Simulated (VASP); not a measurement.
# LaS (CsCl type) (Pm-3m) in VASP: a series of runs

LaS (CsCl type) is run at these levels: PBEsol; tasks: single point.

Everything below comes from runs of VASP 6.6.1. Logs are shortened: lines on timing, memory, paths and dates and some standing lists are left out, and cuts for length are marked.

### Step 1. The cell of the first run

The structure is cubic, space group Pm-3m (No. 221). The conventional cell has a = 3.554 Å, b = 3.554 Å, c = 3.554 Å, α = 90.00°, β = 90.00°, γ = 90.00°. La (site symmetry m-3m) has 8 S at 3.08 Å and 6 La at 3.55 Å within 4.1 Å. Within 4.1 Å of S (site symmetry m-3m) lie 8 La at 3.08 Å and 6 S at 3.55 Å.

### Step 2. Single point, PBEsol

The input, INCAR:

```
SYSTEM = LaS
ALGO = Normal ; EDIFF = 1E-6
ENCUT = 520 ; GGA = PS
ISIF = 2 ; ISMEAR = -1
LASPH = .True. ; LCHARG = .False.
LREAL = .False. ; LWAVE = .False.
NBANDS = 16 ; NELM = 80
PREC = Accurate ; SIGMA = 0.05
```

The input, KPOINTS:

```
k-points
0
Gamma
  11 11 11
  0 0 0
```

The input, POSCAR:

```
LaS
1.0
    3.5538381050      0.0000000000      0.0000000000
    0.0000000000      3.5538381050      0.0000000000
    0.0000000000      0.0000000000      3.5538381050
La S
1 1
Direct
    0.0000000000      0.0000000000      0.0000000000
    0.5000000000      0.5000000000      0.5000000000
```

Potentials or basis: VASP PAW PBE potentials, release 64 (La, S).

Run with:

```
$ cat potpaw_PBE.64/La/POTCAR potpaw_PBE.64/S/POTCAR > POTCAR
$ mpirun -np 1 vasp_std > vasp.out
```

OUTCAR:

```text
SYSTEM = LaS
   EDIFF = 1E-6
   ENCUT = 520
   GGA = PS
   ISIF = 2
   ISMEAR = -1
   LASPH = .True.
   LREAL = .False.
   NELM = 80
   PREC = Accurate

 ion  position               nearest neighbor table
   1  0.000  0.000  0.000-   2 3.08   2 3.08   2 3.08   2 3.08   2 3.08   2 3.08   2 3.08   2 3.08

   2  0.500  0.500  0.500-   1 3.08   1 3.08   1 3.08   1 3.08   1 3.08   1 3.08   1 3.08   1 3.08

  LATTYP: Found a simple cubic cell.
 ALAT       =     3.5538381050

  Lattice vectors:

 A1 = (   3.5538381050,   0.0000000000,   0.0000000000)
 A2 = (   0.0000000000,   3.5538381050,   0.0000000000)
 A3 = (   0.0000000000,   0.0000000000,   3.5538381050)

Analysis of symmetry for initial positions (statically):
=====================================================================
 Subroutine PRICEL returns:
 Original cell was already a primitive cell.

 Routine SETGRP: Setting up the symmetry group for a
 simple cubic supercell.

 Subroutine GETGRP returns: Found 48 space group operations
 (whereof 48 operations were pure point group operations)
 out of a pool of 48 trial point group operations.

The static configuration has the point symmetry O_h .

Analysis of symmetry for dynamics (positions and initial velocities):
=====================================================================
 Subroutine PRICEL returns:
 Original cell was already a primitive cell.

 Routine SETGRP: Setting up the symmetry group for a
 simple cubic supercell.

 Subroutine GETGRP returns: Found 48 space group operations
 (whereof 48 operations were pure point group operations)
 out of a pool of 48 trial point group operations.

The dynamic configuration has the point symmetry O_h .

 Subroutine INISYM returns: Found 48 space group operations
 (whereof 48 operations are pure point group operations),
 and found     1 'primitive' translations

----------------------------------------------------------------------------------------

                                     Primitive cell

  volume of cell :      44.8841

  direct lattice vectors                    reciprocal lattice vectors
     3.553838105  0.000000000  0.000000000     0.281385919  0.000000000  0.000000000
     0.000000000  3.553838105  0.000000000     0.000000000  0.281385919  0.000000000
     0.000000000  0.000000000  3.553838105     0.000000000  0.000000000  0.281385919

  length of vectors
     3.553838105  3.553838105  3.553838105     0.281385919  0.281385919  0.281385919

  position of ions in fractional coordinates (direct lattice)
     0.000000000  0.000000000  0.000000000
     0.500000000  0.500000000  0.500000000

[... 72 lines left out ...]
   LSORBIT =      F    spin-orbit coupling
   LASPH  =      T    aspherical Exc in radial PAW
   ENCUT  =  520.0 eV  38.22 Ry    6.18 a.u.   6.61  6.61  6.61*2*pi/ulx,y,z
   NELM   =     80;   NELMIN=  2; NELMDL= -5     # of ELM steps
   EDIFF  = 0.1E-05   stopping-criterion for ELM
   LREAL  =      F    real-space projection
[... 7 lines left out ...]
   TEBEG  =    0.0;   TEEND  =   0.0 temperature during run
   PSTRESS=    0.0 pullay stress
   NELECT =      17.0000    total number of electrons
   NUPDOWN=      -1.0000    fix difference up-down
   EMIN   =  10.00;   EMAX   =-10.00  energy-range for DOS
   EFERMI =   0.00;   METHOD = LEGACY
   ISMEAR =    -1;   SIGMA  =   0.05  broadening in eV -4-tet -1-fermi 0-gaus
   EFERMI_NEDOS =   21; number of points for ismear=-14 and -15
   IALGO  =     38    algorithm
   IMIX   =      4    mixing-type and parameters
     AMIX     =   0.40;   BMIX     =  1.00
     AMIX_MAG =   1.60;   BMIX_MAG =  1.00
  volume/ion in A,a.u.               =      22.44       151.45
  Fermi-wavevector in a.u.,A,eV,Ry     =   1.184478  2.238338 19.088798  1.402987
  Thomas-Fermi vector in A             =   2.320691
   LORBIT       =      0    0 simple, 1 ext, 2 COOP (PROOUT), +10 PAW based schemes
   GGA     = PS    functional components
   LHFCALC =     F    Hartree Fock is set to
   AEXX    =    0.0000 exact exchange contribution
   IVDW    =     0    specifies the selected vdW correction
   LEPSILON=     F    determine dielectric tensor
   LRPA    =     F    only Hartree local field effects (RPA)
 non-spin polarized calculation
  energy-cutoff  :      520.00
  volume of cell :       44.88
 maximum number of plane-waves:      1225
 NGX is ok and might be reduce to    28
   NGX = 13   NGY = 13   NGZ = 13

 number of electron      16.9999997 magnetization

 Free energy of the ion-electron system (eV)
  ---------------------------------------------------
  ext. energy  EPLUGINS =         0.00000000
  ---------------------------------------------------
  free energy    TOTEN  =       -13.63733324 eV

  energy without entropy =      -13.62481417  energy(sigma->0) =      -13.63107371

 E-fermi :   9.9915     XC(G=0): -10.8463

 val. band max:        9.9728169028   @ k =   0.2727   0.2727   0.0000
 cond. band min:      10.0093040247   @ k =   0.4545   0.2727   0.0000
 fundamental gap:      0.0364871219
 Fermi energy:         9.9914739616

 k-point     1 :       0.0000    0.0000    0.0000
  band No.  band energies     occupation
      1     -23.1418      2.00000
      2      -6.3530      2.00000
      3      -6.3530      2.00000
      4      -6.3530      2.00000
      5      -3.9843      2.00000
      6       7.5466      2.00000
[... 433 lines left out ...]
      3      -6.4079      2.00000
      4      -6.3521      2.00000
      5      -2.9507      2.00000
      6       5.2689      2.00000
[... 8 lines left out ...]
     15      12.1463      0.00000
     16      12.2355      0.00000

 [... further k-points ...]

------------------------ aborting loop because EDIFF is reached ----------------------------------------

  FORCE on cell =-STRESS in cart. coord.  units (eV):
  Direction    XX          YY          ZZ          XY          YZ          ZX
  --------------------------------------------------------------------------------------
  -------------------------------------------------------------------------------------
  Total       -0.6839628     -0.6839628     -0.6839628     -0.0000000     -0.0000000     -0.0000000
  in kB      -24.4146289    -24.4146289    -24.4146289     -0.0000000     -0.0000000     -0.0000000
  external PRESSURE =     -24.4146289 kB  Pullay stress =       0.0000000 kB

 VOLUME and BASIS-vectors are now :
 -----------------------------------------------------------------------------
  energy-cutoff  :      520.00
  volume of cell :       44.88
      direct lattice vectors                 reciprocal lattice vectors
     3.553838105  0.000000000  0.000000000     0.281385919  0.000000000  0.000000000
     0.000000000  3.553838105  0.000000000     0.000000000  0.281385919  0.000000000
     0.000000000  0.000000000  3.553838105     0.000000000  0.000000000  0.281385919

 POSITION                                       TOTAL-FORCE (eV/Angst)
 -----------------------------------------------------------------------------------
      0.00000      0.00000      0.00000         0.000000      0.000000      0.000000
      1.77692      1.77692      1.77692         0.000000      0.000000      0.000000
 -----------------------------------------------------------------------------------
    total drift:                               -0.000000      0.000000      0.000000

  FREE ENERGIE OF THE ION-ELECTRON SYSTEM (eV)
  ---------------------------------------------------
  free  energy   TOTEN  =       -13.6373332430 eV

  energy  without entropy=      -13.6248141699  energy(sigma->0) =      -13.63107371
```

stdout:

```text
POSCAR found type information on POSCAR LaS
 POSCAR found :  2 types and       2 ions
 scaLAPACK will be used
 -----------------------------------------------------------------------------
|                                                                             |
|                                                                             |
|     You enforced a specific xc type in the INCAR file but a different       |
|     I HOPE YOU KNOW WHAT YOU ARE DOING!                                     |
|                                                                             |
 -----------------------------------------------------------------------------

 LDA part: xc-table for (Slater+PW92), standard interpolation
 POSCAR, INCAR and KPOINTS ok, starting setup
 FFT: planning ... GRIDC
 FFT: planning ... GRID_SOFT
 FFT: planning ... GRID
 WAVECAR not read
 entering main loop
```

Wall time 18 s (1 thread of Intel Xeon 8481C, shared host); peak memory 0.2 GiB.

Results:

| Quantity | Value |
| --- | --- |
| Free energy | -13.6373 eV |
| Pressure | -2.4 GPa |
| Band gap on the k mesh | zero (an odd number of electrons rules out a gap without spin polarisation) |

Caveat: the PAW data sets were made with another functional, which shifts forces and pressure a little; spin-orbit coupling is left out, which moves the levels of the heavy elements; an odd number of electrons without spin polarisation forces a metal; a magnetic or distorted state may lie lower.

### Step 3. Single point, PBEsol

The input, INCAR:

```
  PREC = Accurate
  ENCUT = 520
  EDIFF = 1E-6
  ISMEAR = -1
  SIGMA = 0.05
  LREAL = F
  LASPH = T
  NELM = 60
  ALGO = Normal
  ISIF = 2
  LWAVE = F
  LCHARG = T
  GGA = PS
  LELF = T
  LVHAR = T
  NBANDS = 16
```

The input, KPOINTS:

```
regular mesh
0
Gamma
  11 11 11
```

The input, POSCAR:

```
LaS
1.0
    3.5547726237      0.0000000000      0.0000000000
    0.0000000000      3.5547726237      0.0000000000
    0.0000000000      0.0000000000      3.5547726237
La S
1 1
Direct
    0.0000000000      0.0000000000      0.0000000000
    0.5000000000      0.5000000000      0.5000000000
```

Potentials or basis: VASP PAW PBE potentials, release 64 (La, S).

Run with:

```
$ cat potpaw_PBE.64/La/POTCAR potpaw_PBE.64/S/POTCAR > POTCAR
$ mpirun -np 1 vasp_std > vasp.out
```

OUTCAR:

```text
PREC = Accurate
   ENCUT = 520
   EDIFF = 1E-6
   ISMEAR = -1
   LREAL = F
   LASPH = T
   NELM = 60
   ISIF = 2
   GGA = PS

 ion  position               nearest neighbor table
   1  0.000  0.000  0.000-   2 3.08   2 3.08   2 3.08   2 3.08   2 3.08   2 3.08   2 3.08   2 3.08

   2  0.500  0.500  0.500-   1 3.08   1 3.08   1 3.08   1 3.08   1 3.08   1 3.08   1 3.08   1 3.08

  LATTYP: Found a simple cubic cell.
 ALAT       =     3.5547726237

  Lattice vectors:

 A1 = (   3.5547726237,   0.0000000000,   0.0000000000)
 A2 = (   0.0000000000,   3.5547726237,   0.0000000000)
 A3 = (   0.0000000000,   0.0000000000,   3.5547726237)

Analysis of symmetry for initial positions (statically):
=====================================================================
 Subroutine PRICEL returns:
 Original cell was already a primitive cell.

 Routine SETGRP: Setting up the symmetry group for a
 simple cubic supercell.

 Subroutine GETGRP returns: Found 48 space group operations
 (whereof 48 operations were pure point group operations)
 out of a pool of 48 trial point group operations.

The static configuration has the point symmetry O_h .
[... 160 lines left out ...]

 E-fermi :   9.9820     XC(G=0): -10.8427

 val. band max:        9.9634591989   @ k =   0.2727   0.2727   0.0000
 cond. band min:       9.9996188563   @ k =   0.4545   0.2727   0.0000
 fundamental gap:      0.0361596574
 Fermi energy:         9.9820138245

 k-point     1 :       0.0000    0.0000    0.0000
  band No.  band energies     occupation
      1     -23.1526      2.00000
      2      -6.3646      2.00000
      3      -6.3646      2.00000
      4      -6.3646      2.00000
      5      -3.9910      2.00000
      6       7.5371      2.00000
[... 433 lines left out ...]
      3      -6.4193      2.00000
      4      -6.3636      2.00000
      5      -2.9602      2.00000
      6       5.2612      2.00000
[... 8 lines left out ...]
     15      12.1340      0.00000
     16      12.2230      0.00000

 [... further k-points ...]

------------------------ aborting loop because EDIFF is reached ----------------------------------------

  FORCE on cell =-STRESS in cart. coord.  units (eV):
  Direction    XX          YY          ZZ          XY          YZ          ZX
  --------------------------------------------------------------------------------------
  -------------------------------------------------------------------------------------
  Total       -0.7021116     -0.7021116     -0.7021116      0.0000000      0.0000000     -0.0000000
  in kB      -25.0427073    -25.0427073    -25.0427073      0.0000000      0.0000000     -0.0000000
  external PRESSURE =     -25.0427073 kB  Pullay stress =       0.0000000 kB

 VOLUME and BASIS-vectors are now :
 -----------------------------------------------------------------------------
  energy-cutoff  :      520.00
  volume of cell :       44.92
      direct lattice vectors                 reciprocal lattice vectors
     3.554772624  0.000000000  0.000000000     0.281311945  0.000000000  0.000000000
     0.000000000  3.554772624  0.000000000     0.000000000  0.281311945  0.000000000
     0.000000000  0.000000000  3.554772624     0.000000000  0.000000000  0.281311945

 POSITION                                       TOTAL-FORCE (eV/Angst)
 -----------------------------------------------------------------------------------
      0.00000      0.00000      0.00000         0.000000      0.000000      0.000000
      1.77739      1.77739      1.77739         0.000000      0.000000      0.000000
 -----------------------------------------------------------------------------------
    total drift:                               -0.000000      0.000000      0.000000

  FREE ENERGIE OF THE ION-ELECTRON SYSTEM (eV)
  ---------------------------------------------------
  free  energy   TOTEN  =       -13.6367956738 eV

  energy  without entropy=      -13.6242647514  energy(sigma->0) =      -13.63053021
```

OSZICAR:

```text
N       E                     dE             d eps       ncg     rms          rms(c)
DAV:   1     0.127197240659E+03    0.12720E+03   -0.60849E+03  1872   0.142E+03
DAV:   2     0.623245970577E+00   -0.12657E+03   -0.11208E+03  2104   0.210E+02
DAV:   3    -0.129016799979E+02   -0.13525E+02   -0.13155E+02  2536   0.927E+01
DAV:   4    -0.136835946888E+02   -0.78191E+00   -0.76509E+00  3120   0.185E+01
DAV:   5    -0.136997954438E+02   -0.16201E-01   -0.16190E-01  2416   0.243E+00    0.476E+00
DAV:   6    -0.136477945715E+02    0.52001E-01   -0.13647E-01  3144   0.205E+00    0.302E+00
DAV:   7    -0.136345672012E+02    0.13227E-01   -0.24492E-02  2328   0.115E+00    0.734E-01
DAV:   8    -0.136355293395E+02   -0.96214E-03   -0.78553E-03  2960   0.743E-01    0.158E-01
DAV:   9    -0.136364481537E+02   -0.91881E-03   -0.32834E-03  2304   0.349E-01    0.106E-01
DAV:  10    -0.136367307755E+02   -0.28262E-03   -0.13724E-03  3296   0.192E-01    0.395E-02
DAV:  11    -0.136367921792E+02   -0.61404E-04   -0.31985E-04  2352   0.112E-01    0.230E-02
DAV:  12    -0.136367902000E+02    0.19792E-05   -0.49957E-05  3336   0.696E-02    0.146E-02
DAV:  13    -0.136367954278E+02   -0.52278E-05   -0.41359E-05  2560   0.472E-02    0.567E-03
DAV:  14    -0.136367956738E+02   -0.24601E-06   -0.59999E-06  2360   0.155E-02
   1 F= -.13636796E+02 E0= -.13630530E+02  d E =-.125309E-01
```

stdout:

```text
POSCAR found type information on POSCAR LaS
 POSCAR found :  2 types and       2 ions
 scaLAPACK will be used
 -----------------------------------------------------------------------------
|                                                                             |
|                                                                             |
|     You enforced a specific xc type in the INCAR file but a different       |
|     I HOPE YOU KNOW WHAT YOU ARE DOING!                                     |
|                                                                             |
 -----------------------------------------------------------------------------

 LDA part: xc-table for (Slater+PW92), standard interpolation
 POSCAR, INCAR and KPOINTS ok, starting setup
 FFT: planning ... GRIDC
 FFT: planning ... GRID_SOFT
 FFT: planning ... GRID
 WAVECAR not read
 entering main loop
```

Wall time 20 s (1 thread of Intel Xeon 8481C, shared host); peak memory 0.2 GiB.

What came out:

* Free energy: -13.6368 eV
* Pressure: -2.5 GPa
* Band gap on the k mesh: zero (an odd number of electrons rules out a gap without spin polarisation)

Levels at points of the mesh, in eV from the Fermi level:
| k point | band 6 | band 7 | band 8 | band 9 | band 10 | band 11 | band 12 | band 13 |
| --- | --- | --- | --- | --- | --- | --- | --- | --- |
| (0.00, 0.00, 0.00) | -2.44 | -2.44 | -2.44 | -1.75 | -1.75 | 1.72 | 1.72 | 1.72 |

Caveat: the PAW data sets were made with another functional, which shifts forces and pressure a little; spin-orbit coupling is left out, which moves the levels of the heavy elements; an odd number of electrons without spin polarisation forces a metal; a magnetic or distorted state may lie lower.

The gap in the log of VASP goes by the Fermi energy; the results here count the filled bands.